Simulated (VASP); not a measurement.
A cell of KBr (rock salt) near equilibrium:

```
KBr
1.0
    0.00000     3.27815     3.27815
    3.27815     0.00000     3.27815
    3.27815     3.27815     0.00000
K Br
1 1
Direct
  0.00000   0.00000   0.00000
  0.50000   0.50000   0.50000
```

All values below come from PBEsol GGA, VASP's PBE PAW potentials (set 64) (plane waves; VASP).

```csv
run,ΔE (meV/atom),σxx,σyy,σzz,"largest shear component, with its sign (GPa)",gap (eV)
as it is,0.0,0.00,0.00,0.00,0.00,4.33
after one change,5.3,-0.79,-0.79,-0.79,0.00,4.19
```
Stress is in GPa, positive when the cell is compressed; gaps are those on the k-mesh, and 0.00 means metallic.

**Question.** What was changed between the two runs?
A) isotropic strain of +2.0 %
B) isotropic strain of -4.0 %
C) isotropic strain of +0.5 %
D) shear strain γ_yz = +4.0 %

**Answer.** A, isotropic strain of +2.0 %

The compound is KBr in the rock salt structure.
